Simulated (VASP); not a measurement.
Input:

```
Ge
1.0
    0.00000     2.75934     2.87431
    2.87431     0.00000     2.87431
    2.87431     2.75934     0.00000
Ge
2
Direct
  0.00000   0.00000   0.00000
  0.25000   0.25000   0.25000
```

All values below come from PBE GGA, VASP's PBE PAW potentials (set 64) (plane waves; VASP). Run with 480 eV cut-off, 10×10×10 Γ-centred mesh, first-order Methfessel-Paxton smearing of 0.10 eV, potentials Ge_d.

### Question
What does the run give for the energy per atom (σ→0), pressure?

### Answer

```
Property                        Value
---------------------  --------------
energy per atom (σ→0)  -4.501 eV/atom
pressure                     2.92 GPa
```

Total energies compare only between runs with the same potentials, cut-off and functional.

The compound is Ge in the diamond structure. This cell was strained or had an atom moved on purpose.
